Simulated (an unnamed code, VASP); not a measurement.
# PtSeS (1T PtSSe monolayer) in two plane-wave programs, part 2 of 2

Aim: how closely do two programs agree when they are given the same cell, functional and k mesh? Of the first pair: The structure shown is the start of the unnamed-code relaxation below; VASP solves that cell, so the two are compared at the walk's first step.

VASP 6.6.1 and the unnamed code.

So far. Step 4 (Comparison): The forces differ by 13 meV/Å r.m.s., which is 49.0 % of the r.m.s. force of 0.027 eV/Å (both taken over all components). Where the cell holds vacuum, a pressure given here is an average over it and none of the material. Step 6 (unnamed code: relaxation, PBE): This is the run of step 2 again, met here at its other cell.

### 9. The unnamed code: relaxation, PBE

Level of this step: the unnamed code beside VASP: Kohn-Sham DFT, plane waves, PBE (unnamed code).

The two programs are compared at the cell with which this relaxation starts, whose forces are those of its first step.

The structure compared here is the start of the unnamed-code relaxation; VASP solves that cell, so the two are compared at the walk's first step.

The input, input.yaml:

```yaml
crystal:
  lattice:
    - [3.40942, 0.0, 0.0]
    - [-1.70471, 2.952644, 0.0]
    - [0.0, 0.0, 15.86]
  atoms:
    - { symbol: Pt, position: [0.0, 0.0, 0.50526045] }
    - { symbol: S, position: [0.33333333, 0.66666667, 0.5875516] }
    - { symbol: Se, position: [0.66666667, 0.33333333, 0.40718794] }
kpoints:
  mp_grid: { grid: [6, 6, 1] }
scf:
  occupations: { method: fermi_dirac, width: 0.05 }
  max_iter: 100
hamiltonian:
  xc: pbe
relax:
  adjacent_minimum: "off"
  f_tol: 0.05
  max_steps: 40
  cell: { fix: [c, alpha, beta] }
```

Command:

```sh
dft run input.yaml --threads 4 --pin off --max-ram 10240MiB --backend cpu --events-out ev --progress --plain --runs-dir out
```

Numbers of over 12 decimals in the logs are rounded to 6 here.

Output:

```text
[...]
Crystal: 3 atoms, lattice volume = 159.660 Å³
Basis set: ecut = 420 eV, 3125 PW (Γ), exchange–correlation on 48×48×216 points (8 copies of the dense FFT grid, shifted against one another)
Bands: 24, of which v1, the nominal top of the filled ones, is band 20 counted from 1 (19 counted from 0)
Symmetry: 6 space group operations
[...]
k-points: 7 of 36 (time reversal used)
[...]
-0.000000       0.000000      -0.059437
  P = ⅓ Tr σ = -0.0321 GPa (-0.321 kbar)
--- Relaxed structure (4 steps of the walk, 4 accepted, 1 SCFs on fresh bases) ---
[...]
cell:  # Å, volume = 184.0459 Å³
    - [3.660548, 0, 0]
    - [-1.830274, 3.170128, 0]
    - [0, 0, 15.86]
  atoms:
    - { symbol: Pt, position: [0, 0, 0.502674] }
    - { symbol: S, position: [0.333333, 0.666667, 0.578853] }
    - { symbol: Se, position: [0.666667, 0.333333, 0.418473] }
[key lines of the parts left out:]
SCF converged after 9 iterations
Free energy (F): -18895.255418 eV
Fermi energy:    0.286749 eV
```

It took 4.2 s on 4 threads of Arm Neoverse V2, shared host; peak memory 0.44 GiB.

### 10. VASP: single point, PBE, start cell, pair 3

The same cell, functional, mesh and smearing now go to VASP, with its own data sets.

The input, INCAR:

```
SYSTEM = PtSeS
PREC = Accurate
ENCUT = 400
EDIFF = 1E-06
NELM = 120
ISMEAR = -1
SIGMA = 0.05
LREAL = .FALSE.
ALGO = Normal
GGA = PE
NBANDS = 17
LASPH = .TRUE.
LORBIT = 11
LWAVE = .FALSE.
LCHARG = .FALSE.
ISIF = 2
GGA_COMPAT = .FALSE.
EFERMI = MIDGAP
```

The input, POSCAR:

```
PtSeS
1.0
    3.4094200000      0.0000000000      0.0000000000
   -1.7047100000      2.9526440000      0.0000000000
    0.0000000000      0.0000000000     15.8600000000
Pt S Se
1 1 1
Direct
    0.0000000000      0.0000000000      0.5052604666
    0.3333333333      0.6666666667      0.5875515763
    0.6666666667      0.3333333333      0.4071879571
```

The input, KPOINTS:

```
Automatic mesh
0
Gamma
6 6 1
0 0 0
```

The projector-augmented-wave data sets are Pt, S and Se (PBE family, release 64).

Command:

```sh
mpirun -np 1 vasp_std
```

Output:

```text
[... set-up lines as in an earlier step ...]
 entering main loop
       N       E                     dE             d eps       ncg     rms          rms(c)
DAV:   1     0.131453260876E+03    0.13145E+03   -0.74563E+03   246   0.824E+02
DAV:   2    -0.588483677859E+01   -0.13734E+03   -0.13243E+03   326   0.179E+02
DAV:   3    -0.153690053846E+02   -0.94842E+01   -0.94180E+01   272   0.547E+01
DAV:   4    -0.155383200440E+02   -0.16931E+00   -0.16921E+00   339   0.836E+00
[...]
DAV:  20    -0.144605416507E+02   -0.43546E-05   -0.12028E-07   224   0.104E-03    0.478E-04
DAV:  21    -0.144605428655E+02   -0.12149E-05   -0.27708E-08   218   0.567E-04    0.271E-04
DAV:  22    -0.144605431826E+02   -0.31711E-06   -0.14623E-08   224   0.333E-04
   1 F= -.14460543E+02 E0= -.14460541E+02  d E =-.337451E-05
```

Hardware: 1 MPI rank of Intel Xeon Platinum 8259CL at 2.50GHz (Skylake/Cascade Lake), shared host.

From OUTCAR (step 10):

```text
  Total        4.5035394      4.5035384     -0.3636908      0.0000000      0.0000000     -0.0000000
  in kB       45.1928543     45.1928442     -3.6496235      0.0000000      0.0000000     -0.0000000
  external PRESSURE =      28.9120250 kB  Pullay stress =       0.0000000 kB

 POSITION                                       TOTAL-FORCE (eV/Angst)
 -----------------------------------------------------------------------------------
      0.00000      0.00000      8.01343        -0.000000     -0.000000     -0.634471
     -0.00000      1.96843      9.31857         0.000000      0.000000      0.227634
      1.70471      0.98421      6.45800        -0.000000     -0.000000      0.406837
 -----------------------------------------------------------------------------------
    total drift:                               -0.000000      0.000000     -0.000175

  FREE ENERGIE OF THE ION-ELECTRON SYSTEM (eV)
  ---------------------------------------------------
  free  energy   TOTEN  =       -14.4605431826 eV

  energy  without entropy=      -14.4605398081  energy(sigma->0) =      -14.46054150

[... 3 further parts left out ...]
[key lines of the parts left out:]
E-fermi :  -0.6402
```

### 11. Differences

What differs besides the data sets and the points named for the pairs above, as far as they apply: the data sets hold 40 valence electrons in the unnamed code (on its default PAW (the set named soft_2) files) and 22 in VASP. Total energies have different zeros and are not compared.

Forces (eV/Å; atoms numbered as in POSCAR):

```csv
atom,"unnamed code x, y, z","VASP x, y, z"
Pt1,"0.000, 0.000, -0.670","0.000, 0.000, -0.634"
S2,"0.000, 0.000, 0.266","0.000, 0.000, 0.228"
Se3,"0.000, 0.000, 0.404","0.000, 0.000, 0.407"
```

The forces differ by 18 meV/Å r.m.s., which is 6.7 % of the r.m.s. force of 0.262 eV/Å (both taken over all components). Where the cell holds vacuum, a pressure given here is an average over it and none of the material.

### 12. Results

```json
{
  "r.m.s. force difference (single point, PBE, start cell, pair 1)": "13 meV/Å",
  "r.m.s. force difference (single point, PBE, cell relaxed in part, pair 2)": "14 meV/Å",
  "r.m.s. force difference (single point, PBE, start cell, pair 3)": "6.7 % of the r.m.s. force"
}
```

**Reading.** The r.m.s. force difference is 6.7 % of the r.m.s. force (single point, PBE, start cell, pair 3), beyond the 3 % picked in this series as the mark of a large difference. The data sets hold unlike numbers of valence electrons (40 in the unnamed code and 22 in VASP), so part of the differences may come from the potentials. For single point, PBE, start cell, pair 1, no further run moves any of the tabulated differences by more than a quarter of its size. What causes the difference of the single point, PBE, cell relaxed in part, pair 2 pair stays open here. What causes the difference of the single point, PBE, start cell, pair 3 pair stays open here. 1 further pair of this series is not shown here. Such differences can come from data sets, numerical settings and the points named under the comparisons, not from the functional's error against experiment.

[Lines on the potential files, build, host, timing and source positions are cut from VASP's logs without a mark.]

[Logs are printed without paths, hosts, clocks, repeated set-up lines and the standing remarks that a program may print on its own settings, such as how far it seeks lower states.]

[Hosts, paths, dates, database ids (printed as entryN), source tags and the programs' standing remarks are cut or masked in the printed files.]

[VASP runs that did not converge can be left out without a line of their own.]
